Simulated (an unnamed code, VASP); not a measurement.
**SnSe2 in two plane-wave programs**

One calculation is typed for both programs; each brings its own data sets. How far apart do they land? The cell is taken from a series of runs on this material, whose earlier steps may have relaxed, scaled, displaced or heated it; both programs get it as it stands.

Calculated with the unnamed code; plane waves, with VASP 6.6.1 beside it; PBE.

**1. The starting structure**

The cell holds 3 atoms: 1 Sn and 2 Se. Its edges and angles: a = 3.794 Å, b = 3.937 Å, c = 30.460 Å, α = 90.0°, β = 90.0°, γ = 118.8°. Vacuum lies along c.

Coordinates:

```xyz
3
Lattice="3.7942 0.0000 0.0000 -1.8971 3.4502 0.0000 0.0000 0.0000 30.4600" Properties=species:S:1:pos:R:3
Sn    0.0000    2.3020   10.0000
Se    1.8971    1.1491   11.7193
Se    1.8971    1.1491    8.2807
```

**2. VASP: zone-centre phonons, PBE, pair 1**

Second derivatives magnify differences that forces hide, and they need a tight electronic threshold.

Lines of VASP's logs that name or quote its potential files are left out.

INCAR reads:

```
SYSTEM = SnSe2
PREC = Accurate
ENCUT = 500
EDIFF = 1E-08
NELM = 120
ISMEAR = 0
SIGMA = 0.1
LREAL = .FALSE.
ALGO = Normal
GGA = PE
NBANDS = 19
LORBIT = 11
LWAVE = .FALSE.
LCHARG = .FALSE.
ISIF = 2
IBRION = 8
LASPH = .TRUE.
GGA_COMPAT = .FALSE.
NELMDL = -8
KPAR = 2
```

POSCAR reads:

```
SnSe2
1.0
    3.7941948910      0.0000000000      0.0000000000
   -1.8970974455      3.4501626206      0.0000000000
    0.0000000000      0.0000000000     30.4600000000
Sn Se
1 2
Direct
    0.3336088249      0.6672176498      0.3282994091
    0.6665289208      0.3330578417      0.3847429996
    0.6665289208      0.3330578417      0.2718558186
```

KPOINTS reads:

```
Automatic mesh
0
Gamma
12 12 1
0 0 0
```

The projector-augmented-wave data sets are Sn_d and Se (PBE family, release 64).

The run is started by

```sh
$ mpirun -np 2 vasp_std
```

Numbers of over 12 decimals in the logs are rounded to 6 here.

The program printed:

```text
[banner, memory and clock lines left out]
running    2 mpi-ranks, on    1 nodes
 distrk:  each k-point on    1 cores,    2 groups
 distr:  one band on    1 cores,    1 groups

 POSCAR found type information on POSCAR SnSe
 POSCAR found :  2 types and       3 ions
 LDA part: xc-table for (Slater+PW92), standard interpolation
 POSCAR, INCAR and KPOINTS ok, starting setup
 FFT: planning ... GRIDC
 FFT: planning ... GRID_SOFT
 FFT: planning ... GRID
 WAVECAR not read
 entering main loop
       N       E                     dE             d eps       ncg     rms          rms(c)
DAV:   1     0.172722945183E+03    0.17272E+03   -0.10053E+04  1970   0.977E+02
DAV:   2     0.100936829156E+02   -0.16263E+03   -0.15886E+03  2218   0.212E+02
DAV:   3    -0.107910136262E+02   -0.20885E+02   -0.20755E+02  2054   0.854E+01
DAV:   4    -0.113844457289E+02   -0.59343E+00   -0.59234E+00  2152   0.178E+01
DAV:   5    -0.113968308292E+02   -0.12385E-01   -0.12384E-01  2348   0.275E+00
DAV:   6    -0.113970927176E+02   -0.26189E-03   -0.26189E-03  2217   0.325E-01
DAV:   7    -0.113971060035E+02   -0.13286E-04   -0.13286E-04  2422   0.563E-02
DAV:   8    -0.113971061179E+02   -0.11445E-06   -0.11463E-06  2272   0.563E-03    0.431E+00
DAV:   9    -0.110332406949E+02    0.36387E+00   -0.90470E-01  2273   0.841E+00    0.276E+00
DAV:  10    -0.110168334288E+02    0.16407E-01   -0.21749E-01  1822   0.256E+00    0.680E-01
DAV:  11    -0.110150207690E+02    0.18127E-02   -0.19952E-02  1962   0.124E+00    0.296E-01
DAV:  12    -0.110155205252E+02   -0.49976E-03   -0.23978E-03  1699   0.335E-01    0.839E-02
DAV:  13    -0.110155435385E+02   -0.23013E-04   -0.15470E-04  2406   0.949E-02    0.394E-02
DAV:  14    -0.110156138423E+02   -0.70304E-04   -0.72486E-05  1766   0.492E-02    0.105E-02
[...]
DAV:  20    -0.110156489475E+02   -0.52820E-05   -0.85517E-08  1560   0.746E-04    0.420E-04
DAV:  21    -0.110156493927E+02   -0.44519E-06   -0.99292E-09  1812   0.478E-04    0.158E-04
DAV:  22    -0.110156495172E+02   -0.12457E-06    0.76761E-10  1627   0.203E-04    0.741E-05
DAV:  23    -0.110156496416E+02   -0.12439E-06    0.53153E-10  1462   0.122E-04    0.271E-05
DAV:  24    -0.110156496980E+02   -0.56370E-07    0.14766E-09  1589   0.721E-05    0.230E-05
DAV:  25    -0.110156497665E+02   -0.68508E-07    0.86481E-10  1394   0.742E-05    0.193E-05
DAV:  26    -0.110156497846E+02   -0.18140E-07    0.17154E-09  1455   0.477E-05    0.916E-06
DAV:  27    -0.110156497857E+02   -0.10896E-08    0.18772E-09  1274   0.203E-05
   1 F= -.11015650E+02 E0= -.11014068E+02  d E =-.316396E-02
 Linear response reoptimize wavefunctions to high precision
DAV:   1    -0.110156497858E+02   -0.60027E-10    0.18876E-09  1125   0.119E-05
DAV:   2    -0.110156497858E+02   -0.38199E-10    0.18861E-09  1144   0.699E-06
DAV:   3    -0.110156497858E+02    0.52751E-10    0.18884E-09   913   0.430E-06
 Linear response DOF=           6
 Linear response progress:
  Degree of freedom:   1/  6
       N       E                     dE             d eps       ncg     rms          rms(c)
RMM:   1    -0.208525204144E+00   -0.20853E+00    0.68374E-01  3304   0.131E+01
RMM:   2    -0.213579587526E+00   -0.50544E-02   -0.14865E-02  4972   0.914E-01    0.711E-02
RMM:   3    -0.213428221787E+00    0.15137E-03   -0.13946E-03  5311   0.248E-01    0.366E-02
RMM:   4    -0.213149174727E+00    0.27905E-03   -0.12777E-04  5527   0.841E-02    0.194E-02
RMM:   5    -0.212985143796E+00    0.16403E-03   -0.22916E-05  5321   0.349E-02    0.484E-03
RMM:   6    -0.212973408333E+00    0.11735E-04   -0.27052E-06  5903   0.140E-02    0.222E-03
RMM:   7    -0.212982796991E+00   -0.93887E-05   -0.51259E-07  5765   0.573E-03    0.387E-04
RMM:   8    -0.212982491809E+00    0.30518E-06   -0.98271E-08  6040   0.231E-03    0.212E-04
RMM:   9    -0.212984095717E+00   -0.16039E-05    0.11935E-08  5851   0.102E-03    0.285E-05
RMM:  10    -0.212984380901E+00   -0.28518E-06   -0.12619E-08  6265   0.471E-04    0.203E-05
RMM:  11    -0.212984471284E+00   -0.90383E-07    0.85932E-09  6165   0.220E-04    0.996E-06
RMM:  12    -0.212984497898E+00   -0.26614E-07   -0.63115E-10  6241   0.110E-04    0.479E-06
RMM:  13    -0.212984510868E+00   -0.12970E-07    0.29034E-09  6042   0.594E-05    0.266E-06
RMM:  14    -0.212984500446E+00    0.10421E-07    0.12051E-09  6030   0.325E-05    0.966E-07
RMM:  15    -0.212984497731E+00    0.27157E-08    0.26796E-09  4840   0.184E-05    0.631E-07
 first order change of Fermi-energy   0.36322E-03
 force on displaced ion       1 direction 1 :  -3.952   0.018   0.000
 Linear response progress:
  Degree of freedom:   2/  6
       N       E                     dE             d eps       ncg     rms          rms(c)
RMM:   1    -0.209136632887E+00   -0.20914E+00    0.66256E-01  1921   0.130E+01
RMM:   2    -0.214317018791E+00   -0.51804E-02   -0.14494E-02  2885   0.893E-01    0.720E-02
RMM:   3    -0.214161330759E+00    0.15569E-03   -0.13534E-03  3116   0.243E-01    0.368E-02
RMM:   4    -0.213879432301E+00    0.28190E-03   -0.12601E-04  3178   0.797E-02    0.197E-02
RMM:   5    -0.213705438555E+00    0.17399E-03   -0.23176E-05  3165   0.339E-02    0.504E-03
RMM:   6    -0.213695051405E+00    0.10387E-04   -0.30815E-06  3491   0.131E-02    0.235E-03
RMM:   7    -0.213705461240E+00   -0.10410E-04   -0.46238E-07  3365   0.531E-03    0.531E-04
[...]
first order change of Fermi-energy   0.15092E+00
 force on displaced ion       1 direction 2 :   0.000  -3.216   0.000
 Linear response progress:
  Degree of freedom:   3/  6
       N       E                     dE             d eps       ncg     rms          rms(c)
RMM:   1    -0.236402307457E+00   -0.23640E+00    0.74897E-01  1916   0.132E+01
RMM:   2    -0.240184651674E+00   -0.37823E-02   -0.16601E-02  2925   0.938E-01    0.107E-01
RMM:   3    -0.239348978949E+00    0.83567E-03   -0.20582E-03  3213   0.292E-01    0.810E-02
RMM:   4    -0.238820016275E+00    0.52896E-03   -0.28945E-04  3195   0.111E-01    0.419E-02
RMM:   5    -0.238268385346E+00    0.55163E-03   -0.10898E-04  3139   0.744E-02    0.141E-02
RMM:   6    -0.238182153347E+00    0.86232E-04   -0.16630E-05  3381   0.313E-02    0.696E-03
RMM:   7    -0.238243475419E+00   -0.61322E-04   -0.31011E-06  3189   0.122E-02    0.172E-03
RMM:   8    -0.238240231044E+00    0.32444E-05    0.44811E-07  3303   0.493E-03    0.106E-03
RMM:   9    -0.238248965268E+00   -0.87342E-05   -0.55829E-07  3274   0.228E-03    0.268E-04
RMM:  10    -0.238250369551E+00   -0.14043E-05   -0.42498E-07  3374   0.108E-03    0.157E-04
RMM:  11    -0.238252355150E+00   -0.19856E-05   -0.59757E-08  3220   0.743E-04    0.135E-04
RMM:  12    -0.238251853171E+00    0.50198E-06   -0.46848E-08  3380   0.355E-04    0.104E-04
RMM:  13    -0.238250788168E+00    0.10650E-05   -0.87602E-08  3269   0.360E-04    0.250E-05
RMM:  14    -0.238250880447E+00   -0.92278E-07   -0.18061E-08  3469   0.995E-05    0.166E-05
RMM:  15    -0.238250859056E+00    0.21390E-07   -0.28509E-08  3246   0.594E-05    0.678E-06
RMM:  16    -0.238250860096E+00   -0.10397E-08    0.25141E-08  3514   0.249E-05    0.537E-06
 first order change of Fermi-energy  -0.79958E-04
 force on displaced ion       1 direction 3 :   0.000  -0.003 -11.447
 Linear response progress:
  Degree of freedom:   4/  6
       N       E                     dE             d eps       ncg     rms          rms(c)
RMM:   1    -0.783968516953E-01   -0.78397E-01    0.60465E-02  6438   0.132E+00
RMM:   2    -0.782934759988E-01    0.10338E-03   -0.23344E-03  4777   0.262E-01    0.955E-02
RMM:   3    -0.785163684812E-01   -0.22289E-03   -0.17735E-04  5323   0.774E-02    0.495E-02
RMM:   4    -0.788717685691E-01   -0.35540E-03   -0.72018E-05  5402   0.482E-02    0.750E-03
RMM:   5    -0.788944350638E-01   -0.22666E-04   -0.59649E-06  5712   0.159E-02    0.297E-03
RMM:   6    -0.788945982726E-01   -0.16321E-06   -0.48505E-07  5829   0.377E-03    0.139E-03
RMM:   7    -0.789009287138E-01   -0.63304E-05   -0.72656E-08  5624   0.140E-03    0.380E-04
RMM:   8    -0.789029037752E-01   -0.19751E-05   -0.18261E-07  5820   0.471E-04    0.149E-04
RMM:   9    -0.789035187811E-01   -0.61501E-06    0.13573E-07  5861   0.183E-04    0.523E-05
RMM:  10    -0.789032867566E-01    0.23202E-06    0.14247E-07  5664   0.980E-05    0.122E-05
RMM:  11    -0.789033954876E-01   -0.10873E-06   -0.56133E-08  6501   0.350E-05    0.615E-06
RMM:  12    -0.789034277414E-01   -0.32254E-07    0.18879E-08  5601   0.142E-05    0.185E-06
RMM:  13    -0.789034237284E-01    0.40129E-08    0.98029E-09  5805   0.629E-06    0.716E-07
 first order change of Fermi-energy   0.10539E-03
 force on displaced ion       2 direction 1 :   0.146  -0.004  -0.000
 Linear response progress:
  Degree of freedom:   5/  6
       N       E                     dE             d eps       ncg     rms          rms(c)
RMM:   1    -0.793538366239E-01   -0.79354E-01    0.61950E-02  3715   0.132E+00
RMM:   2    -0.792605741708E-01    0.93262E-04   -0.23962E-03  2789   0.259E-01    0.984E-02
RMM:   3    -0.794787030919E-01   -0.21813E-03   -0.20315E-04  3151   0.784E-02    0.503E-02
RMM:   4    -0.798107684693E-01   -0.33207E-03   -0.81782E-05  3147   0.485E-02    0.111E-02
RMM:   5    -0.798385728179E-01   -0.27804E-04   -0.74353E-06  3301   0.178E-02    0.577E-03
RMM:   6    -0.798460314613E-01   -0.74586E-05   -0.15623E-06  3209   0.746E-03    0.128E-03
RMM:   7    -0.798524546292E-01   -0.64232E-05   -0.10512E-07  3429   0.203E-03    0.535E-04
RMM:   8    -0.798574798825E-01   -0.50253E-05   -0.38610E-08  3207   0.774E-04    0.104E-04
RMM:   9    -0.798578747055E-01   -0.39482E-06   -0.17490E-08  3449   0.254E-04    0.397E-05
RMM:  10    -0.798577807222E-01    0.93983E-07   -0.42673E-08  3420   0.102E-04    0.124E-05
RMM:  11    -0.798578984788E-01   -0.11776E-06   -0.56694E-08  3585   0.425E-05    0.684E-06
RMM:  12    -0.798579439184E-01   -0.45440E-07    0.34710E-08  3331   0.326E-05    0.381E-06
RMM:  13    -0.798579572538E-01   -0.13335E-07    0.27252E-08  3500   0.233E-05    0.244E-06
RMM:  14    -0.798579380758E-01    0.19178E-07    0.18619E-08  3194   0.245E-05    0.118E-06
RMM:  15    -0.798579305007E-01    0.75750E-08    0.41404E-09  3296   0.882E-06    0.570E-07
 first order change of Fermi-energy  -0.74751E-01
 force on displaced ion       2 direction 2 :  -0.000   0.543   0.164
 Linear response progress:
  Degree of freedom:   6/  6
       N       E                     dE             d eps       ncg     rms          rms(c)
RMM:   1    -0.114936902354E+00   -0.11494E+00    0.57989E-02  3587   0.140E+00
RMM:   2    -0.112614857842E+00    0.23220E-02   -0.31771E-03  2977   0.268E-01    0.899E-02
RMM:   3    -0.112432289260E+00    0.18257E-03   -0.30905E-04  3166   0.895E-02    0.470E-02
RMM:   4    -0.112370945388E+00    0.61344E-04   -0.81454E-05  3167   0.415E-02    0.284E-02
RMM:   5    -0.112364825904E+00    0.61195E-05   -0.29288E-05  3201   0.285E-02    0.844E-03
RMM:   6    -0.112373315956E+00   -0.84901E-05   -0.22959E-06  3281   0.949E-03    0.392E-03
RMM:   7    -0.112379098469E+00   -0.57825E-05   -0.56116E-07  3093   0.441E-03    0.578E-04
RMM:   8    -0.112379444229E+00   -0.34576E-06   -0.65048E-08  3145   0.163E-03    0.360E-04
RMM:   9    -0.112382515049E+00   -0.30708E-05   -0.15843E-07  3065   0.135E-03    0.216E-04
RMM:  10    -0.112383779077E+00   -0.12640E-05   -0.82752E-08  3311   0.575E-04    0.126E-04
RMM:  11    -0.112385483055E+00   -0.17040E-05    0.64717E-08  3260   0.502E-04    0.786E-05
RMM:  12    -0.112385819909E+00   -0.33685E-06   -0.57872E-07  3183   0.242E-04    0.340E-05
RMM:  13    -0.112385987431E+00   -0.16752E-06    0.21595E-08  3432   0.186E-04    0.226E-05
RMM:  14    -0.112385988030E+00   -0.59956E-09    0.14574E-08  3154   0.122E-04    0.105E-05
 first order change of Fermi-energy   0.28670E+00
 force on displaced ion       2 direction 3 :   0.000   0.161  -8.587
 Linear response finished
```

OUTCAR, selected parts (step 2):

```text
ion  position               nearest neighbor table
   1  0.334  0.667  0.328-   3 2.81   2 2.81   3 2.81   2 2.81   3 2.87   2 2.87
   2  0.667  0.333  0.385-   1 2.81   1 2.81   1 2.87
   3  0.667  0.333  0.272-   1 2.81   1 2.81   1 2.87

  LATTYP: Found a base centered orthorhombic cell.
 ALAT       =     3.7941948910
 B/A-ratio  =     1.8186533479
 C/A-ratio  =     8.0280536122

 Subroutine GETGRP returns: Found  4 space group operations
 (whereof  2 operations were pure point group operations)

The static configuration has the point symmetry C_1h.
 The point group associated with its full space group is C_2v.

 Found     43 irreducible k-points:

   k-points           NKPTS =     43   k-points in BZ     NKDIM =     43   number of bands    NBANDS=     19

   dimension x,y,z NGX =    28 NGY =   30 NGZ =  224
   dimension x,y,z NGXF=    56 NGYF=   60 NGZF=  448

   ENCUT  =  500.0 eV  36.75 Ry    6.06 a.u.   6.92  7.18 55.54*2*pi/ulx,y,z

   NELECT =      26.0000    total number of electrons

 k-points in reciprocal lattice and weights: Automatic mesh
   0.00000000  0.00000000  0.00000000       0.007
   0.08333333  0.00000000  0.00000000       0.028
   0.16666667  0.00000000  0.00000000       0.028
   0.25000000 -0.00000000  0.00000000       0.028
   0.33333333  0.00000000  0.00000000       0.028
   0.41666667 -0.00000000  0.00000000       0.028
   0.50000000 -0.00000000  0.00000000       0.014
   0.00000000  0.08333333  0.00000000       0.014
   0.08333333  0.08333333  0.00000000       0.028
[...]
0.16666667  0.41666667  0.00000000       0.014
   0.00000000  0.50000000  0.00000000       0.007

 average (electrostatic) potential at core
       1-111.1014       2 -61.5491       3 -61.5491

  Total       -0.6758074     -2.5077776      0.0335470      0.0000000      0.0000000      0.0000000
  in kB       -2.7154663    -10.0765182      0.1347955      0.0000000      0.0000000      0.0000000
  external PRESSURE =      -4.2190630 kB  Pullay stress =       0.0000000 kB

  energy-cutoff  :      500.00
  volume of cell :      398.74
      direct lattice vectors                 reciprocal lattice vectors
     3.794194891  0.000000000  0.000000000     0.263560526  0.144920705  0.000000000
    -1.897097446  3.450162621  0.000000000     0.000000000  0.289841410  0.000000000
     0.000000000  0.000000000 30.460000000     0.000000000  0.000000000  0.032829941

 POSITION                                       TOTAL-FORCE (eV/Angst)
 -----------------------------------------------------------------------------------
     -0.00000      2.30201     10.00000         0.000000      0.002036      0.000000
      1.89710      1.14910     11.71927        -0.000000     -0.001018      0.013319
      1.89710      1.14910      8.28073        -0.000000     -0.001018     -0.013319
 -----------------------------------------------------------------------------------
    total drift:                               -0.000013      0.000676      0.000073

 Eigenvectors and eigenvalues of the dynamical matrix
 ----------------------------------------------------

   1 f  =    6.426328 THz    40.377807 2PiTHz  214.359217 cm-1    26.577144 meV
             X         Y         Z           dx          dy          dz
     -0.000000  2.302009 10.000000    -0.000000   -0.000000   -0.755430
      1.897097  1.149104 11.719272     0.000000   -0.006068    0.463277
      1.897097  1.149104  8.280728    -0.000000    0.006068    0.463277

   2 f  =    5.956539 THz    37.426040 2PiTHz  198.688764 cm-1    24.634256 meV
             X         Y         Z           dx          dy          dz
     -0.000000  2.302009 10.000000    -0.000000    0.035065   -0.000000
      1.897097  1.149104 11.719272     0.000000   -0.021693    0.706339
      1.897097  1.149104  8.280728    -0.000000   -0.021693   -0.706339

   3 f  =    3.777067 THz    23.732013 2PiTHz  125.989400 cm-1    15.620688 meV
             X         Y         Z           dx          dy          dz
     -0.000000  2.302009 10.000000     0.755224   -0.000000    0.000000
      1.897097  1.149104 11.719272    -0.463485    0.000000   -0.000000
      1.897097  1.149104  8.280728    -0.463485    0.000000   -0.000000

   4 f  =    3.408674 THz    21.417332 2PiTHz  113.701133 cm-1    14.097137 meV
             X         Y         Z           dx          dy          dz
     -0.000000  2.302009 10.000000     0.000000    0.752444   -0.000000
      1.897097  1.149104 11.719272    -0.000000   -0.464573   -0.032945
      1.897097  1.149104  8.280728    -0.000000   -0.464573    0.032945

   5 f  =    0.001309 THz     0.008227 2PiTHz    0.043675 cm-1     0.005415 meV
             X         Y         Z           dx          dy          dz
     -0.000000  2.302009 10.000000    -0.000000    0.000000    0.655193
      1.897097  1.149104 11.719272    -0.000000    0.000402    0.534192
      1.897097  1.149104  8.280728    -0.000000   -0.000402    0.534192

   6 f/i=    0.001937 THz     0.012173 2PiTHz    0.064626 cm-1     0.008013 meV
             X         Y         Z           dx          dy          dz
     -0.000000  2.302009 10.000000     0.655467    0.000000    0.000000
      1.897097  1.149104 11.719272     0.534024    0.000000    0.000000
      1.897097  1.149104  8.280728     0.534024    0.000000    0.000000

   7 f/i=    0.011983 THz     0.075294 2PiTHz    0.399722 cm-1     0.049559 meV
             X         Y         Z           dx          dy          dz
     -0.000000  2.302009 10.000000    -0.000000    0.657722   -0.000000
      1.897097  1.149104 11.719272    -0.000000    0.532636    0.000032
      1.897097  1.149104  8.280728    -0.000000    0.532636   -0.000032

   8 f/i=    2.651760 THz    16.661501 2PiTHz   88.453199 cm-1    10.966794 meV
             X         Y         Z           dx          dy          dz
     -0.000000  2.302009 10.000000     0.000000   -0.000000   -0.000000
      1.897097  1.149104 11.719272     0.707107    0.000000    0.000000
      1.897097  1.149104  8.280728    -0.707107   -0.000000    0.000000

   9 f/i=    2.900616 THz    18.225106 2PiTHz   96.754125 cm-1    11.995977 meV
             X         Y         Z           dx          dy          dz
     -0.000000  2.302009 10.000000    -0.000000   -0.000000    0.006856
      1.897097  1.149104 11.719272     0.000000   -0.707081   -0.003672
      1.897097  1.149104  8.280728    -0.000000    0.707081   -0.003672

 ELASTIC MODULI CONTR FROM IONIC RELAXATION (kBar)
 Direction    XX          YY          ZZ          XY          YZ          ZX
 --------------------------------------------------------------------------------
 XX          -5.7629     -2.3830    -35.3089     -0.0000      0.0000      0.0000
 YY          -2.3830     -1.4351     -9.6087     -0.0000      0.0000     -0.0000
 ZZ         -35.3089     -9.6087   -271.7285      0.0000      0.0000      0.0000
 XY          -0.0000     -0.0000      0.0000     -0.0156      0.0000     -0.0000
 YZ           0.0000      0.0000      0.0000      0.0000     -0.0253     -0.0000
 ZX           0.0000     -0.0000      0.0000     -0.0000     -0.0000     -0.0000
 --------------------------------------------------------------------------------
```

[end of part 1 of 2]

[Lines on the potential files, build, host, timing and source positions are cut from VASP's logs without a mark.]

[Logs are printed without paths, hosts, clocks, repeated set-up lines and the standing remarks that a program may print on its own settings, such as how far it seeks lower states.]

[Hosts, paths, dates, database ids (printed as entryN), source tags and the programs' standing remarks are cut or masked in the printed files.]

[VASP runs that did not converge can be left out without a line of their own.]
